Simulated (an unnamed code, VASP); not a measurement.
**GaS in two plane-wave programs**

Aim: how closely do two programs agree when they are given the same cell, functional and k mesh? The structure shown is the end of the VASP relaxation below.

Calculated with the unnamed code; plane waves, with VASP 6.6.1 beside it; single point at PBE and band structure at PBE.

## Step 1: Set-up

The cell holds 4 atoms: 2 Ga and 2 S. Cell: a = 3.477 Å, b = 3.477 Å, c = 12.000 Å, α = 90.0°, β = 90.0°, γ = 120.0°. Vacuum lies along c.

## Step 2: VASP: relaxation, PBE

This run makes the geometry at which the two programs are then compared.

Lines of VASP's logs that name or quote its potential files are left out.

Input file INCAR:

```
SYSTEM = GaS
PREC = Accurate
ENCUT = 400
EDIFF = 1E-06
NELM = 100
ISMEAR = 0
SIGMA = 0.05
LREAL = .FALSE.
ALGO = Normal
GGA = PE
NBANDS = 25
LWAVE = .FALSE.
LCHARG = .FALSE.
KPAR = 4
IBRION = 2
NSW = 60
ISIF = 2
EDIFFG = -0.01
```

Input file POSCAR:

```
GaS
1.0
    3.4771060000      0.0000000000      0.0000000000
   -1.7385530000      3.0112621277      0.0000000000
    0.0000000000      0.0000000000     12.0000000000
Ga S
2 2
Direct
    0.3333333333      0.6666666667      0.6016666667
    0.3333333333      0.6666666667      0.3983333332
    0.6666666667      0.3333333333      0.6786911667
    0.6666666667      0.3333333333      0.3213088333
```

Input file KPOINTS:

```
Automatic mesh
0
Gamma
7 7 1
0 0 0
```

PAW data sets: Ga_d and S (PBE family, release 64).

The run is started by

```
$ mpirun -np 8 vasp_std
```

Numbers of over 12 decimals in the logs are rounded to 6 here.

Log:

```text
[banner, memory and clock lines left out]
running    8 mpi-ranks, on    1 nodes
 distrk:  each k-point on    2 cores,    4 groups
 distr:  one band on    1 cores,    2 groups

 POSCAR found type information on POSCAR GaS
 POSCAR found :  2 types and       4 ions
|                                                                             |
|           W    W    AA    RRRRR   N    N  II  N    N   GGGG   !!!           |
|           W    W   A  A   R    R  NN   N  II  NN   N  G    G  !!!           |
|           W    W  A    A  R    R  N N  N  II  N N  N  G       !!!           |
|           W WW W  AAAAAA  RRRRR   N  N N  II  N  N N  G  GGG   !            |
|           WW  WW  A    A  R   R   N   NN  II  N   NN  G    G                |
|           W    W  A    A  R    R  N    N  II  N    N   GGGG   !!!           |
|                                                                             |
|     For optimal performance we recommend to set                             |
|       NCORE = 2 up to number-of-cores-per-socket                            |
|     NCORE specifies how many cores store one orbital (NPAR=cpu/NCORE).      |
|     This setting can greatly improve the performance of VASP for DFT.       |
|     The default, NCORE=1 might be grossly inefficient on modern             |
|     multi-core architectures or massively parallel machines. Do your        |
|     Unfortunately you need to use the default for GW and RPA                |
|     calculations (for HF NCORE is supported but not extensively tested      |
|     yet).                                                                   |
|                                                                             |

 LDA part: xc-table for (Slater+PW92), standard interpolation
|                                                                             |
|           W    W    AA    RRRRR   N    N  II  N    N   GGGG   !!!           |
|           W    W   A  A   R    R  NN   N  II  NN   N  G    G  !!!           |
|           W    W  A    A  R    R  N N  N  II  N N  N  G       !!!           |
|           W WW W  AAAAAA  RRRRR   N  N N  II  N  N N  G  GGG   !            |
|           WW  WW  A    A  R   R   N   NN  II  N   NN  G    G                |
|           W    W  A    A  R    R  N    N  II  N    N   GGGG   !!!           |
|                                                                             |
|     The number of bands has been changed from the values supplied in        |
|     The orbitals not found in the WAVECAR file will be initialized with     |
|     random numbers, which is usually adequate. For correlated               |
|     calculations, however, you should redo the groundstate calculation.     |
|     I found NBANDS = 25. Now, NBANDS = 26.                                  |
|                                                                             |

 POSCAR, INCAR and KPOINTS ok, starting setup
 FFT: planning ... GRIDC
 FFT: planning ... GRID_SOFT
 FFT: planning ... GRID
 WAVECAR not read
 entering main loop
       N       E                     dE             d eps       ncg     rms          rms(c)
DAV:   1     0.293941672699E+03    0.29394E+03   -0.16335E+04   418   0.161E+03
DAV:   2     0.232111688535E+02   -0.27073E+03   -0.26370E+03   456   0.408E+02
DAV:   3    -0.147750127008E+02   -0.37986E+02   -0.37732E+02   528   0.133E+02
DAV:   4    -0.165103898461E+02   -0.17354E+01   -0.17297E+01   558   0.291E+01
DAV:   5    -0.165468366567E+02   -0.36447E-01   -0.36419E-01   578   0.380E+00    0.112E+01
DAV:   6    -0.160390161816E+02    0.50782E+00   -0.90058E-01   596   0.159E+01    0.709E+00
DAV:   7    -0.159779040181E+02    0.61112E-01   -0.77128E-01   540   0.601E+00    0.116E+00
DAV:   8    -0.159705052463E+02    0.73988E-02   -0.15357E-01   510   0.530E+00    0.148E+00
DAV:   9    -0.159711362146E+02   -0.63097E-03   -0.12829E-02   526   0.110E+00    0.486E-01
DAV:  10    -0.159705058644E+02    0.63035E-03   -0.18102E-03   630   0.608E-01    0.501E-01
DAV:  11    -0.159704929562E+02    0.12908E-04   -0.19530E-03   436   0.270E-01    0.486E-02
DAV:  12    -0.159705478114E+02   -0.54855E-04   -0.17953E-04   502   0.976E-02    0.466E-02
DAV:  13    -0.159706658106E+02   -0.11800E-03   -0.18839E-04   432   0.251E-01    0.665E-02
DAV:  14    -0.159706631643E+02    0.26462E-05   -0.70079E-05   510   0.150E-01    0.542E-02
DAV:  15    -0.159706690009E+02   -0.58366E-05   -0.18292E-05   464   0.477E-02    0.222E-02
DAV:  16    -0.159706713653E+02   -0.23644E-05   -0.45786E-06   386   0.265E-02    0.512E-03
DAV:  17    -0.159706712801E+02    0.85215E-07   -0.14806E-06   456   0.102E-02
   1 F= -.15970671E+02 E0= -.15970671E+02  d E =-.159707E+02
[... from here on, the cycles between the ionic steps are left out ...]
   2 F= -.16309662E+02 E0= -.16309662E+02  d E =-.338991E+00
   3 F= -.16335340E+02 E0= -.16335340E+02  d E =-.364669E+00
   4 F= -.16435489E+02 E0= -.16435489E+02  d E =-.100149E+00
   5 F= -.16512437E+02 E0= -.16512437E+02  d E =-.177097E+00
   6 F= -.16512682E+02 E0= -.16512682E+02  d E =-.177342E+00
   7 F= -.16512658E+02 E0= -.16512658E+02  d E =-.177318E+00
   8 F= -.16512680E+02 E0= -.16512680E+02  d E =-.222204E-04
   9 F= -.16512803E+02 E0= -.16512803E+02  d E =-.145123E-03
 curvature:  -0.41 expect dE=-0.113E-04 dE for cont linesearch -0.371E-09
 trial: gam=-0.05685 g(F)=  0.274E-04 g(S)=  0.000E+00 ort = 0.657E-06 (trialstep = 0.122E+01)
 search vector abs. value=  0.289E-04
 bond charge predicted
       N       E                     dE             d eps       ncg     rms          rms(c)
DAV:   1    -0.165128106843E+02   -0.76947E-05   -0.38075E-03   428   0.362E-01    0.240E-02
DAV:   2    -0.165128302062E+02   -0.19522E-04   -0.21761E-04   530   0.938E-02    0.740E-03
DAV:   3    -0.165128304041E+02   -0.19782E-06   -0.65704E-06   540   0.163E-02
  10 F= -.16512830E+02 E0= -.16512830E+02  d E =-.273734E-04
 trial-energy change:   -0.000027  1 .order   -0.000027   -0.000034   -0.000020
 step:   3.0539(harm=  3.0539)  dis= 0.00212  next Energy=   -16.512845 (dE=-0.418E-04)
 reached required accuracy - stopping structural energy minimisation
```

From OUTCAR (step 2):

```text
ion  position               nearest neighbor table
   1  0.333  0.667  0.602-   3 2.21   3 2.21   3 2.21   2 2.44
   2  0.333  0.667  0.398-   4 2.21   4 2.21   4 2.21   1 2.44
   3  0.667  0.333  0.679-   1 2.21   1 2.21   1 2.21
   4  0.667  0.333  0.321-   2 2.21   2 2.21   2 2.21

  LATTYP: Found a hexagonal cell.
 ALAT       =     3.4771060000
 C/A-ratio  =     3.4511458667

 Subroutine GETGRP returns: Found 12 space group operations
 (whereof 12 operations were pure point group operations)

The static configuration has the point symmetry D_3h.

 Found      8 irreducible k-points:

   k-points           NKPTS =      8   k-points in BZ     NKDIM =      8   number of bands    NBANDS=     26

   dimension x,y,z NGX =    24 NGY =   24 NGZ =   80
   dimension x,y,z NGXF=    48 NGYF=   48 NGZF=  160

   ENCUT  =  400.0 eV  29.40 Ry    5.42 a.u.   5.67  5.67 19.57*2*pi/ulx,y,z

   NELECT =      38.0000    total number of electrons

 k-points in reciprocal lattice and weights: Automatic mesh
   0.00000000  0.00000000  0.00000000       0.020
   0.14285714  0.00000000  0.00000000       0.122
   0.28571429 -0.00000000  0.00000000       0.122
   0.42857143  0.00000000  0.00000000       0.122
   0.14285714  0.14285714  0.00000000       0.122
   0.28571429  0.14285714  0.00000000       0.245
   0.42857143  0.14285714  0.00000000       0.122
   0.28571429  0.28571429  0.00000000       0.122

 average (electrostatic) potential at core
       1 -69.3333       2 -69.3333       3 -90.5802       4 -90.5802

 E-fermi :   0.2138

 k-point     1 :       0.0000    0.0000    0.0000
  band No.  band energies     occupation
    ...
     15      -0.2638      2.00000
     16      -0.2638      2.00000
     17      -0.1953      2.00000
     18      -0.1842      2.00000
     19      -0.1842      2.00000
     20       3.3611      0.00000
     21       4.5267      0.00000
     22       5.7646      0.00000
     23       6.1137      0.00000
     24       6.1137      0.00000
    ...

 k-point     2 :       0.1429    0.0000    0.0000
  band No.  band energies     occupation
    ...
     15      -1.5805      2.00000
     16      -1.4341      2.00000
     17      -0.5978      2.00000
     18      -0.4863      2.00000
     19      -0.0713      2.00000
     20       4.0806      0.00000
     21       4.7179      0.00000
     22       5.7866      0.00000
     23       6.2338      0.00000
     24       6.3512      0.00000
    ...

 k-point     3 :       0.2857   -0.0000    0.0000
  band No.  band energies     occupation
    ...
     15      -3.2448      2.00000
     16      -2.2620      2.00000
     17      -1.2159      2.00000
     18      -1.0542      2.00000
     19      -0.1385      2.00000
     20       3.3167      0.00000
     21       3.9376      0.00000
     22       5.5412      0.00000
     23       5.8268      0.00000
     24       6.5719      0.00000
    ...

  Total        3.2507133      3.2507133     -0.0890529      0.0000000      0.0000000      0.0000000
  in kB       41.4516207     41.4516207     -1.1355622      0.0000000      0.0000000      0.0000000
  external PRESSURE =      27.2558931 kB  Pullay stress =       0.0000000 kB

  energy-cutoff  :      400.00
  volume of cell :      125.65
      direct lattice vectors                 reciprocal lattice vectors
     3.477106000  0.000000000  0.000000000     0.287595489  0.166043333  0.000000000
    -1.738553000  3.011262128  0.000000000     0.000000000  0.332086666  0.000000000
     0.000000000  0.000000000 12.000000000     0.000000000  0.000000000  0.083333333

 POSITION                                       TOTAL-FORCE (eV/Angst)
 -----------------------------------------------------------------------------------
     -0.00000      2.00751      7.23225         0.000000      0.000000      0.005602
     -0.00000      2.00751      4.76775         0.000000      0.000000     -0.005602
      1.73855      1.00375      8.38627        -0.000000      0.000000      0.008078
      1.73855      1.00375      3.61373        -0.000000      0.000000     -0.008078
 -----------------------------------------------------------------------------------
    total drift:                                0.000002     -0.000001      0.000001

  FREE ENERGIE OF THE ION-ELECTRON SYSTEM (eV)
  ---------------------------------------------------
  free  energy   TOTEN  =       -16.5128304041 eV

  energy  without entropy=      -16.5128304041  energy(sigma->0) =      -16.51283040

 reached required accuracy - stopping structural energy minimisation

[... 3 further parts left out ...]
```

## Step 3: unnamed code: single point, PBE

The unnamed code runs on its default PAW (the set named soft_2) files.

The same cell, functional, mesh and smearing now go to the unnamed code, which takes its cutoff from its data sets.

Input file input.yaml:

```yaml
crystal:
  lattice:
    - [3.477106, 0.0, 0.0]
    - [-1.738553, 3.01126213, 0.0]
    - [0.0, 0.0, 12.0]
  atoms:
    - { symbol: Ga, position: [0.33333333, 0.66666667, 0.6026873] }
    - { symbol: Ga, position: [0.33333333, 0.66666667, 0.3973127] }
    - { symbol: S, position: [0.66666667, 0.33333333, 0.69885579] }
    - { symbol: S, position: [0.66666667, 0.33333333, 0.30114421] }
hamiltonian:
  xc: pbe
  pseudopotentials: { kind: paw }
kpoints:
  mp_grid: { grid: [7, 7, 1] }
scf:
  occupations: { method: gaussian, width: 0.05 }
  n_extra_bands: 5
output:
  forces: true
  eigenvalues: true
```

The run is started by

```
$ dft run input.yaml --threads 2 --pin off --max-ram 4608MiB --backend cpu --events-out ev --progress --plain --runs-dir out
```

Log:

```text
scf.n_extra_bands = 5 over 19 filled bands (N_el = 38.0): the run solves 24 bands
Engine: dft, aarch64-unknown-linux-gnu
Pseudopotentials: kind: paw
Pseudopotential: Ga, paw, valence charge 13, recommended cutoff 420 eV (normal), Ga.paw
Pseudopotential: S, paw, valence charge 6, recommended cutoff 420 eV (normal), S.paw
Functional definition: PBE
  parameter kappa = 0.804
  parameter beta = 0.066725
  exchange = pbe_x(kappa = kappa, mu = beta*pi^2/3)
  correlation = pbe_c(beta = beta)
Crystal: 4 atoms, lattice volume = 125.646 Å³
Basis set: ecut = 420 eV, 2471 PW (Γ), exchange–correlation on 48×48×162 points (8 copies of the dense FFT grid, shifted against one another)
Bands: 24, of which v1, the nominal top of the filled ones, is band 19 counted from 1 (18 counted from 0)
Symmetry: 12 space group operations
Space group: P-6m2 (ITA 187), of the structure as read, at distance tolerance 5.0e-5 Å
k-points: 8 of 49 (time reversal used)
Non-local potential: Ga, projectors of the file, l = 0: 2, l = 1: 2, l = 2: 3, l = 3: 1
Non-local potential: S, projectors of the file, l = 0: 2, l = 1: 2, l = 2: 2
PAW form: soft (Blöchl's): semilocal exchange-correlation on the pseudo side does not see the compensation charge
PAW one-centre angular grid: Ga, 590 points (default); XC on 64 Gauss nodes
PAW one-centre angular grid: S, 110 points (default); XC on 64 Gauss nodes
Initial density: superposition of atomic densities (neutral atoms: chi_scale 0, normalization atom), corrected by the library's trained network
Initial wavefunctions: pseudopotential atomic-orbital guess
Functional: x = pbe(κ = 0.804, μ = 0.219515), c = pbe(β = 0.066725)
SCF iter   1: F=—  HF=-9372.656678 eV  |F-HF|=—  |Δ(HF+E_count)|=         —  Δρ=1.42e-3  dr2=4.84e-3  ethr=1.77e-3  ⟨swp⟩=6.1  Hψ=928  notcnv=0
preconditioner: auto → Resta (q_TF=auto, 2.235 Å⁻¹)  ε∞=3.0  [insulator: Δε(μ)=2.832 eV  Ē_g=14.578 eV  σ=0.050 eV  W_gap=1.00  n_scr=26 (ndim 8)  ℏωp=20.4 eV  f_vac=0.356  D(μ)=0.00/eV (n_scr^D=0)  ε∞_Penn≈3.0  vacuum switching on, ρ_ref=1.5e-2 e/Å³]
SCF iter   2: F=—  HF=-9372.654575 eV  |F-HF|=—  |Δ(HF+E_count)|=   2.10e-3  Δρ=6.69e-4  dr2=6.41e-4  ethr=1.27e-5  ⟨swp⟩=2.0  Hψ=413  notcnv=0
SCF iter   3: F=—  HF=-9372.654716 eV  |F-HF|=—  |Δ(HF+E_count)|=   1.41e-4  Δρ=2.83e-4  dr2=1.62e-4  ethr=1.69e-6  ⟨swp⟩=3.0  Hψ=339  notcnv=0
SCF iter   4: F=—  HF=-9372.654756 eV  |F-HF|=—  |Δ(HF+E_count)|=   4.04e-5  Δρ=9.95e-5  dr2=1.31e-5  ethr=4.27e-7  ⟨swp⟩=2.0  Hψ=339  notcnv=0
SCF iter   5: F=—  HF=-9372.654663 eV  |F-HF|=—  |Δ(HF+E_count)|=   9.32e-5  Δρ=4.07e-5  dr2=1.47e-6  ethr=3.44e-8  ⟨swp⟩=2.0  Hψ=334  notcnv=0
SCF iter   6: F=—  HF=-9372.654665 eV  |F-HF|=—  |Δ(HF+E_count)|=   1.89e-6  Δρ=7.74e-6  dr2=1.23e-7  ethr=3.88e-9  ⟨swp⟩=2.0  Hψ=336  notcnv=0
SCF iter   7: F=-9372.654665 eV  HF=-9372.654665 eV  |F-HF|=2.41e-8  |Δ(HF+E_count)|=   6.52e-8  Δρ=2.36e-6  dr2=6.37e-9  ethr=2.63e-10  ⟨swp⟩=9.4  Hψ=917  notcnv=0
SCF 1 converged in 7 iterations: F = -9372.654665 eV  dr2 = 6.37e-9
  greatest PAW one-centre occupation: 0.995 electrons in one spin orbital (limit 2), on the Ga atom at site 1 (counted from 0), in its partial waves of l = 2
SCF converged after 7 iterations
Free energy (F): -9372.654665 eV
Harris-Foulkes:  -9372.654665 eV  (|F-HF|=2.41e-8)
Internal energy: -9372.654665 eV  (E = F + TS)
E sigma→0 (E₀):  -9372.654665 eV
Fermi energy:    3.022720 eV
--- Per-component energies (eV) ---
  E_band       = -300.849641
  E_kinetic    = 445.897456
  E_local      = -10316.336134  (includes V_loc(G=0)·N_el)
  E_nonlocal   = 907.834528
  E_hartree    = 4893.283098
  E_xc         = -332.496418
  E_vxc        = -290.977078  (∫ρ·V_xc dr)
  E_paw        = -5179.240134  (= ΣΔE_a)
  E_vpaw       = -833.835549  (= ΣTr[D̂ρ^β])
  E_aug_tail   = -0.000230  (compensation charges beyond the density's cutoff)
  E_ewald      = 208.403169
  E_smearing   = -0.000000  (= −TS)
  E_closure    = -0.000000  (closes the sum)
  Σ components = -9372.654665   (vs F -9372.654665, Δ=0.00e0)
--- Forces (eV/Å), atoms counted from 1 ---
  atom   1  Ga     0.00000000     0.00000000     0.00149359
  atom   2  Ga     0.00000000     0.00000000    -0.00149359
  atom   3  S      0.00000000    -0.00000000     0.00687527
  atom   4  S      0.00000000    -0.00000000    -0.00687527
  max |Σ_I F_I| component: 1.25e-16 eV/Å
--- Band table (eV; the first three rows and the last of 8) ---
  k-point 0: bands = [... 15 lower, 1.3720, 1.4417, 1.4520, 1.4520, 4.9885, 6.1586, 7.4169, 7.7354, ... 1 higher]
  k-point 1: bands = [... 15 lower, 0.2009, 1.0380, 1.1499, 1.5670, 5.7113, 6.3493, 7.4257, 7.8733, ... 1 higher]
  k-point 2: bands = [... 15 lower, -0.6170, 0.4196, 0.5820, 1.4998, 4.9492, 5.5715, 7.1678, 7.4506, ... 1 higher]
  k-point 7: bands = [... 15 lower, -1.7044, -0.7187, 0.0951, 0.6541, 4.5697, 5.6435, 6.5951, 7.5280, ... 1 higher]
```

The job ended after 2.2 s (2 threads of Arm Neoverse N1, shared host; peak memory 0.32 GiB).

Reading the cycles: dr2 is the Hartree energy of the density residual (eV), the measure of convergence; HF is the Harris–Foulkes estimate of the energy, which meets the free energy F at convergence.

## Step 4: Comparison

Known differences besides the PAW data sets themselves: the cutoff is 420 eV in the unnamed code and 400 eV in VASP; VASP leaves aspherical gradient terms in its spheres out (LASPH is not set), the unnamed code keeps them. Total energies have different zeros and are not compared.

The two programs side by side:

```
              quantity  unnamed  VASP  difference
gap on the k mesh (eV)   2.844  2.851      -0.008
```

At this near-relaxed geometry the largest component of a force difference is 4 meV/Å.

## Step 5: unnamed code: band structure, PBE

The same path points are solved in both programs, so levels can be compared one by one.

Input file input.yaml:

```yaml
crystal:
  lattice:
    - [3.477106, 0.0, 0.0]
    - [-1.738553, 3.0112621277, 0.0]
    - [0.0, 0.0, 12.0]
  atoms:
    - { symbol: Ga, position: [0.3333333333, 0.6666666667, 0.6026872956] }
    - { symbol: Ga, position: [0.3333333333, 0.6666666667, 0.3973127043] }
    - { symbol: S, position: [0.6666666667, 0.3333333333, 0.6988557852] }
    - { symbol: S, position: [0.6666666667, 0.3333333333, 0.3011442148] }
hamiltonian:
  xc: pbe
  pseudopotentials: { kind: paw }
kpoints:
  mp_grid: { grid: [9, 9, 1] }
  band_path:
    path:
      - [0.0, 0.0, 0.0]
      - [0.13636, 0.0, 0.0]
      - [0.31818, 0.0, 0.0]
      - [0.5, 0.0, 0.0]
      - [0.4697, 0.06061, 0.0]
      - [0.40909, 0.18182, 0.0]
      - [0.34848, 0.30303, 0.0]
      - [0.33333, 0.33333, 0.0]
      - [0.30303, 0.30303, 0.0]
      - [0.18182, 0.18182, 0.0]
      - [0.06061, 0.06061, 0.0]
      - [0.0, 0.0, 0.0]
      - [0.0, 0.0, 0.18182]
      - [0.0, 0.0, 0.36364]
      - [0.0, 0.0, 0.5]
      - [0.13636, 0.0, 0.5]
      - [0.31818, 0.0, 0.5]
      - [0.5, 0.0, 0.5]
      - [0.4697, 0.06061, 0.5]
      - [0.40909, 0.18182, 0.5]
      - [0.34848, 0.30303, 0.5]
      - [0.30303, 0.30303, 0.5]
      - [0.18182, 0.18182, 0.5]
      - [0.12121, 0.12121, 0.5]
      - [0.06061, 0.06061, 0.5]
      - [0.5, 0.0, 0.5]
      - [0.5, 0.0, 0.31818]
      - [0.5, 0.0, 0.13636]
      - [0.5, 0.0, 0.0]
      - [0.33333, 0.33333, 0.13636]
      - [0.33333, 0.33333, 0.31818]
      - [0.33333, 0.33333, 0.5]
    npoints: 1
scf:
  occupations: { method: gaussian, width: 0.01 }
  n_extra_bands: 8
output:
  forces: true
  eigenvalues: true
```

Log:

```text
[...]
Crystal: 4 atoms, lattice volume = 125.646 Å³
Basis set: ecut = 420 eV, 2471 PW (Γ), exchange–correlation on 48×48×162 points (8 copies of the dense FFT grid, shifted against one another)
Bands: 27, of which v1, the nominal top of the filled ones, is band 19 counted from 1 (18 counted from 0)
Symmetry: 12 space group operations
[...]
k-points: 12 of 81 (time reversal used)
[...]
max |Σ_I F_I| component: 1.67e-16 eV/Å
--- Band table (eV; the first three rows and the last of 12) ---
  k-point 0: bands = [... 15 lower, 1.3708, 1.4410, 1.4507, 1.4507, 4.9879, 6.1581, 7.4168, 7.7352, ... 4 higher]
  k-point 1: bands = [... 15 lower, 0.5938, 1.1577, 1.2585, 1.5399, 5.5323, 6.5827, 7.2257, 7.7389, ... 4 higher]
  k-point 2: bands = [... 15 lower, -0.5457, 0.6901, 0.8313, 1.5934, 5.5122, 5.8188, 7.4971, 7.6905, ... 4 higher]
  k-point 11: bands = [... 15 lower, -1.9800, -0.4225, 0.1700, 0.4222, 4.3600, 5.6860, 6.6436, 7.3079, ... 4 higher]
[key lines of the parts left out:]
SCF converged after 7 iterations
Free energy (F): -9372.657631 eV
Fermi energy:    2.981223 eV
```

Wall time 7.9 s (2 threads); peak memory 0.34 GiB.

[end of part 1 of 2]

[Lines on the potential files, build, host, timing and source positions are cut from VASP's logs without a mark.]

[Logs are printed without paths, hosts, clocks, repeated set-up lines and the standing remarks that a program may print on its own settings, such as how far it seeks lower states.]

[Hosts, paths, dates, database ids (printed as entryN), source tags and the programs' standing remarks are cut or masked in the printed files.]
